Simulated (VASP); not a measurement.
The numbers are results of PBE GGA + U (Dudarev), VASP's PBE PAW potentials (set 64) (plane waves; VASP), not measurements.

Input for VASP

File KPOINTS:
```
Automatic mesh
0
Gamma
8 8 5
0 0 0
```

POSCAR:
```
MnAs
1
    1.8972000000    -3.2860460000     0.0000000000
    1.8972000000     3.2860460000     0.0000000000
    0.0000000000     0.0000000000     5.8140000000
Mn As
2 2
Direct
  0.0000000000   0.0000000000   0.5000000000
  0.0000000000   0.0000000000   0.0000000000
  0.3333330000   0.6666670000   0.2500000000
  0.6666670000   0.3333330000   0.7500000000
```

### INCAR
```
! general
SYSTEM     =  MnAs
PREC       =  Accurate
ENCUT      =  400   ! plane-wave cut-off (eV)
LREAL      =  .False.   ! projection in real space or not
LASPH      =  .True.

! electronic loop
EDIFF      =  1E-6   ! SCF stop (eV)
NELM       =  100   ! most electronic steps
ALGO       =  Normal
LMAXMIX    =  4   ! l cut-off of mixed one-centre charges

! smearing
ISMEAR     =  1   ! Methfessel-Paxton
SIGMA      =  0.1

! functional
GGA        =  PE

! spin
ISPIN      =  2   ! spin-polarised
MAGMOM     =  2*3.6 2*0.0

! DFT+U
LDAU       =  .True.
LDAUTYPE   =  2   ! Dudarev
LDAUL      =  2 -1
LDAUU      =  1.0 0
LDAUJ      =  0 0
LDAUPRINT  =  1

! ions
ISIF       =  2   ! forces and stress, cell fixed

! output
LWAVE      =  .False.
LCHARG     =  .False.
LORBIT     =  10
```

POTCAR, in this order: Mn_pv As (PBE.64 set). Program: vasp_std.

The resulting files:

### OSZICAR
```
       N       E                     dE             d eps       ncg     rms          rms(c)
DAV:   1     0.287894370997E+03    0.28789E+03   -0.17501E+04  3528   0.121E+03
DAV:   2    -0.115471128298E+02   -0.29944E+03   -0.28833E+03  3180   0.360E+02
DAV:   3    -0.286489039823E+02   -0.17102E+02   -0.16648E+02  3668   0.919E+01
DAV:   4    -0.290364903148E+02   -0.38759E+00   -0.38601E+00  3436   0.129E+01
DAV:   5    -0.290415768065E+02   -0.50865E-02   -0.50851E-02  3562   0.174E+00    0.159E+01
DAV:   6    -0.296158469089E+02   -0.57427E+00   -0.35788E+01  3318   0.604E+01    0.215E+01
DAV:   7    -0.266427111516E+02    0.29731E+01   -0.12231E+01  3272   0.396E+01    0.667E+00
DAV:   8    -0.268513433733E+02   -0.20863E+00   -0.85409E-01  3324   0.544E+00    0.374E+00
DAV:   9    -0.267996609915E+02    0.51682E-01   -0.30480E-01  3470   0.487E+00    0.263E+00
DAV:  10    -0.268373900218E+02   -0.37729E-01   -0.59797E-02  3446   0.198E+00    0.163E+00
DAV:  11    -0.268560586721E+02   -0.18669E-01   -0.25340E-02  3570   0.152E+00    0.403E-01
DAV:  12    -0.268575725616E+02   -0.15139E-02   -0.32828E-03  3374   0.337E-01    0.156E-01
DAV:  13    -0.268578043703E+02   -0.23181E-03   -0.34778E-04  3846   0.135E-01    0.361E-02
DAV:  14    -0.268578109712E+02   -0.66010E-05   -0.50521E-05  3224   0.483E-02    0.223E-02
DAV:  15    -0.268578118995E+02   -0.92823E-06   -0.46960E-06  3214   0.158E-02
   1 F= -.26857812E+02 E0= -.26857605E+02  d E =-.620190E-03  mag=     7.2536
```

**OUTCAR**
```
------------------------ aborting loop because EDIFF is reached ----------------------------------------
  FORCE on cell =-STRESS in cart. coord.  units (eV):
  Direction    XX          YY          ZZ          XY          YZ          ZX
  --------------------------------------------------------------------------------------
  Total       -1.2796023     -1.2796017     -1.8631565     -0.0000000      0.0000000      0.0000000
  in kB      -28.2809393    -28.2809256    -41.1782737     -0.0000000      0.0000000      0.0000000
  external PRESSURE =     -32.5800462 kB  Pullay stress =       0.0000000 kB
  volume of cell :       72.49
      direct lattice vectors                 reciprocal lattice vectors
     1.897200000 -3.286046000  0.000000000     0.263546279 -0.152158552  0.000000000
     1.897200000  3.286046000  0.000000000     0.263546279  0.152158552  0.000000000
     0.000000000  0.000000000  5.814000000     0.000000000  0.000000000  0.171998624
 POSITION                                       TOTAL-FORCE (eV/Angst)
 -----------------------------------------------------------------------------------
      0.00000      0.00000      2.90700         0.000000      0.000000      0.000000
      0.00000      0.00000      0.00000         0.000000      0.000000      0.000000
      1.89720      1.09535      1.45350         0.000000      0.000000     -0.000000
      1.89720     -1.09535      4.36050        -0.000000      0.000000     -0.000000
 -----------------------------------------------------------------------------------
    total drift:                                0.000000      0.000000      0.000000
  FREE ENERGIE OF THE ION-ELECTRON SYSTEM (eV)
  ---------------------------------------------------
  free  energy   TOTEN  =       -26.8578118995 eV

  energy  without entropy=      -26.8571917093  energy(sigma->0) =      -26.85760517

 total charge

# of ion       s       p       d       tot
------------------------------------------
    1        0.272   6.224   4.980  11.476
    2        0.272   6.224   4.980  11.476
    3        1.238   1.498   0.037   2.773
    4        1.238   1.498   0.037   2.773
--------------------------------------------------
tot          3.021  15.442  10.034  28.497

 magnetization (x)

# of ion       s       p       d       tot
------------------------------------------
    1        0.041   0.029   3.643   3.713
    2        0.041   0.029   3.643   3.713
    3        0.018  -0.182   0.008  -0.157
    4        0.018  -0.182   0.008  -0.157
--------------------------------------------------
tot          0.118  -0.307   7.303   7.114
```
(Selected blocks of OUTCAR.)

The moments were started parallel, and other spin orders were not tried in this run.

The compound is MnAs in the NiAs type structure. The cell was not relaxed at this level. The run is one of a series of settings (LDAU = .TRUE., LDAUJ = 0 0, LDAUL = 2 -1, LDAUTYPE = 2, LDAUU = 1.0 0 against the base run), some of them coarse on purpose.
